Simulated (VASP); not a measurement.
# SrBe (Pm-3m) in VASP: single point with LDA

Aim: the single point of SrBe with LDA.

Everything below comes from runs of VASP 6.6.1. Logs are shortened: lines on timing, memory, paths and dates and some standing lists are left out, and cuts for length are marked.

**1. Starting point**

Symmetry: Pm-3m, No. 221, cubic system. The conventional cell has a = 3.912 Å, b = 3.912 Å, c = 3.912 Å, α = 90.00°, β = 90.00°, γ = 90.00°. Around Be (site symmetry m-3m) lie 8 Sr at 3.39 Å. Around Sr (site symmetry m-3m) lie 8 Be at 3.39 Å.

The cell was built by a generator and needn't be a form met in nature.

**2. Single point, LDA**

The input, INCAR:

```
ALGO = Normal ; EDIFF = 1E-7
ENCUT = 520 ; GGA = CA
ISIF = 2 ; ISMEAR = 0
LASPH = True ; LCHARG = False
LREAL = False ; LWAVE = False
NBANDS = 13 ; NELM = 80
PREC = Accurate ; SIGMA = 0.1
```

The input, KPOINTS:

```
k-points
0
Gamma
  6 6 6
```

The input, POSCAR:

```
SrBe
1.0
    3.9116025300      0.0000000000      0.0000000000
    0.0000000000      3.9116025300      0.0000000000
    0.0000000000      0.0000000000      3.9116025300
Be Sr
1 1
Direct
    0.0000000000      0.0000000000      0.0000000000
    0.5000000000      0.5000000000      0.5000000000
```

Potentials or basis: VASP PAW LDA potentials, release 64 (Be, Sr_sv).

Run with:

```
cat potpaw_LDA.64/Be/POTCAR potpaw_LDA.64/Sr_sv/POTCAR > POTCAR
mpirun -np 1 vasp_std > vasp.out
```

OUTCAR:

```text
EDIFF = 1E-7
   ENCUT = 520
   GGA = CA
   ISIF = 2
   ISMEAR = 0
   LASPH = True
   LREAL = False
   NELM = 80
   PREC = Accurate

 ion  position               nearest neighbor table
   1  0.000  0.000  0.000-   2 3.39   2 3.39   2 3.39   2 3.39   2 3.39   2 3.39   2 3.39   2 3.39

   2  0.500  0.500  0.500-   1 3.39   1 3.39   1 3.39   1 3.39   1 3.39   1 3.39   1 3.39   1 3.39

  LATTYP: Found a simple cubic cell.
 ALAT       =     3.9116025300

  Lattice vectors:

 A1 = (   3.9116025300,   0.0000000000,   0.0000000000)
 A2 = (   0.0000000000,   3.9116025300,   0.0000000000)
 A3 = (   0.0000000000,   0.0000000000,   3.9116025300)

Analysis of symmetry for initial positions (statically):
=====================================================================
 Subroutine PRICEL returns:
 Original cell was already a primitive cell.

 Routine SETGRP: Setting up the symmetry group for a
 simple cubic supercell.

 Subroutine GETGRP returns: Found 48 space group operations
 (whereof 48 operations were pure point group operations)
 out of a pool of 48 trial point group operations.

The static configuration has the point symmetry O_h .

Analysis of symmetry for dynamics (positions and initial velocities):
=====================================================================
 Subroutine PRICEL returns:
 Original cell was already a primitive cell.

 Routine SETGRP: Setting up the symmetry group for a
 simple cubic supercell.

 Subroutine GETGRP returns: Found 48 space group operations
 (whereof 48 operations were pure point group operations)
 out of a pool of 48 trial point group operations.

The dynamic configuration has the point symmetry O_h .

 Subroutine INISYM returns: Found 48 space group operations
 (whereof 48 operations are pure point group operations),
 and found     1 'primitive' translations

----------------------------------------------------------------------------------------

                                     Primitive cell

  volume of cell :      59.8500

  direct lattice vectors                    reciprocal lattice vectors
     3.911602530  0.000000000  0.000000000     0.255649697  0.000000000  0.000000000
     0.000000000  3.911602530  0.000000000     0.000000000  0.255649697  0.000000000
     0.000000000  0.000000000  3.911602530     0.000000000  0.000000000  0.255649697

  length of vectors
     3.911602530  3.911602530  3.911602530     0.255649697  0.255649697  0.255649697

  position of ions in fractional coordinates (direct lattice)
     0.000000000  0.000000000  0.000000000
     0.500000000  0.500000000  0.500000000

  ion indices of the primitive-cell ions
   primitive index   ion index
[... 83 lines left out ...]
   EFERMI =   0.00;   METHOD = LEGACY
   ISMEAR =     0;   SIGMA  =   0.10  broadening in eV -4-tet -1-fermi 0-gaus
   EFERMI_NEDOS =   21; number of points for ismear=-14 and -15
   IALGO  =     38    algorithm
   IMIX   =      4    mixing-type and parameters
     AMIX     =   0.40;   BMIX     =  1.00
     AMIX_MAG =   1.60;   BMIX_MAG =  1.00
  volume/ion in A,a.u.               =      29.93       201.94
  Fermi-wavevector in a.u.,A,eV,Ry     =   0.958180  1.810698 12.491635  0.918109
  Thomas-Fermi vector in A             =   2.087265
   LORBIT       =      0    0 simple, 1 ext, 2 COOP (PROOUT), +10 PAW based schemes
   GGA     = CA    functional components
   LHFCALC =     F    Hartree Fock is set to
   AEXX    =    0.0000 exact exchange contribution
   IVDW    =     0    specifies the selected vdW correction
   LEPSILON=     F    determine dielectric tensor
   LRPA    =     F    only Hartree local field effects (RPA)
 non-spin polarized calculation
 Gauss-broadening in eV      SIGMA  =   0.10
  energy-cutoff  :      520.00
  volume of cell :       59.85
 maximum number of plane-waves:      1640
 NGX is ok and might be reduce to    30
   NGX = 15   NGY = 15   NGZ = 15

 number of electron      12.0000000 magnetization

 Free energy of the ion-electron system (eV)
  ---------------------------------------------------
  ext. energy  EPLUGINS =         0.00000000
  ---------------------------------------------------
  free energy    TOTEN  =        -4.83059513 eV

  energy without entropy =       -4.82556958  energy(sigma->0) =       -4.82808235

 E-fermi :   1.5777     XC(G=0):  -8.3832

 val. band max:        1.4909101782   @ k =   0.3333   0.3333   0.3333
 cond. band min:       1.6013873462   @ k =   0.5000   0.5000   0.5000
 fundamental gap:      0.1104771680
 Fermi energy:         1.5777446213

 k-point     1 :       0.0000    0.0000    0.0000
  band No.  band energies     occupation
      1     -33.7006      2.00000
      2     -15.7010      2.00000
      3     -15.7010      2.00000
      4     -15.7010      2.00000
      5      -3.1972      2.00000
      6       2.9972      0.00000
      7       2.9972      0.00000
      8       4.7181      0.00000
      9       4.7181      0.00000
     10       4.7181      0.00000
     11       7.2034      0.00000
     12       7.2034      0.00000
     13       7.2034      0.00000
[... 290 lines left out ...]
  band No.  band energies     occupation
      1     -33.6533      2.00000
      2     -15.8962      2.00000
      3     -15.8962      2.00000
      4     -15.8962      2.00000
      5       0.8871      2.00000
      6       0.8871      2.00000
      7       0.8871      2.00000
      8       1.6014      0.73811
      9       6.5649      0.00000
     10       6.5649      0.00000
     11       6.5649      0.00000
     12       8.7062      0.00000
     13       8.7062      0.00000

------------------------ aborting loop because EDIFF is reached ----------------------------------------

  FORCE on cell =-STRESS in cart. coord.  units (eV):
  Direction    XX          YY          ZZ          XY          YZ          ZX
  --------------------------------------------------------------------------------------
  -------------------------------------------------------------------------------------
  Total       -1.8176716     -1.8176716     -1.8176716     -0.0000000      0.0000000      0.0000000
  in kB      -48.6588515    -48.6588515    -48.6588515     -0.0000000      0.0000000      0.0000000
  external PRESSURE =     -48.6588515 kB  Pullay stress =       0.0000000 kB

 VOLUME and BASIS-vectors are now :
 -----------------------------------------------------------------------------
  energy-cutoff  :      520.00
  volume of cell :       59.85
      direct lattice vectors                 reciprocal lattice vectors
     3.911602530  0.000000000  0.000000000     0.255649697  0.000000000  0.000000000
     0.000000000  3.911602530  0.000000000     0.000000000  0.255649697  0.000000000
     0.000000000  0.000000000  3.911602530     0.000000000  0.000000000  0.255649697

 POSITION                                       TOTAL-FORCE (eV/Angst)
 -----------------------------------------------------------------------------------
      0.00000      0.00000      0.00000         0.000000      0.000000      0.000000
      1.95580      1.95580      1.95580         0.000000      0.000000      0.000000
 -----------------------------------------------------------------------------------
    total drift:                                0.000000      0.000000      0.000000

  FREE ENERGIE OF THE ION-ELECTRON SYSTEM (eV)
  ---------------------------------------------------
  free  energy   TOTEN  =        -4.8305951332 eV

  energy  without entropy=       -4.8255695763  energy(sigma->0) =       -4.82808235
```

OSZICAR:

```text
N       E                     dE             d eps       ncg     rms          rms(c)
DAV:   1     0.447350945836E+02    0.44735E+02   -0.56537E+03   520   0.799E+02
DAV:   2    -0.158729307687E+01   -0.46322E+02   -0.44933E+02   635   0.163E+02
DAV:   3    -0.478020394424E+01   -0.31929E+01   -0.31750E+01   956   0.325E+01
DAV:   4    -0.485108905426E+01   -0.70885E-01   -0.70862E-01   634   0.367E+00
DAV:   5    -0.485220898043E+01   -0.11199E-02   -0.11199E-02   831   0.367E-01    0.138E+01
DAV:   6    -0.483699792078E+01    0.15211E-01   -0.17878E-02   626   0.113E+00    0.799E+00
DAV:   7    -0.483047247520E+01    0.65254E-02   -0.37691E-02   793   0.150E+00    0.327E-01
DAV:   8    -0.483054032221E+01   -0.67847E-04   -0.14146E-03   692   0.214E-01    0.125E-01
DAV:   9    -0.483058855385E+01   -0.48232E-04   -0.13193E-04   771   0.606E-02    0.360E-02
DAV:  10    -0.483059489646E+01   -0.63426E-05   -0.61646E-06   661   0.202E-02    0.119E-02
DAV:  11    -0.483059513860E+01   -0.24213E-06   -0.10485E-06   671   0.595E-03    0.743E-03
DAV:  12    -0.483059513321E+01    0.53900E-08   -0.13341E-07   675   0.227E-03
   1 F= -.48305951E+01 E0= -.48280824E+01  d E =-.502556E-02
```

It took 5.8 s on 1 thread of Intel Xeon 6975P-C (Granite Rapids), shared host; peak memory 0.15 GiB.

Results:

- Free energy: -4.8306 eV
- Pressure: -4.9 GPa
- Band gap on the k mesh: none (metal or under the smearing width)
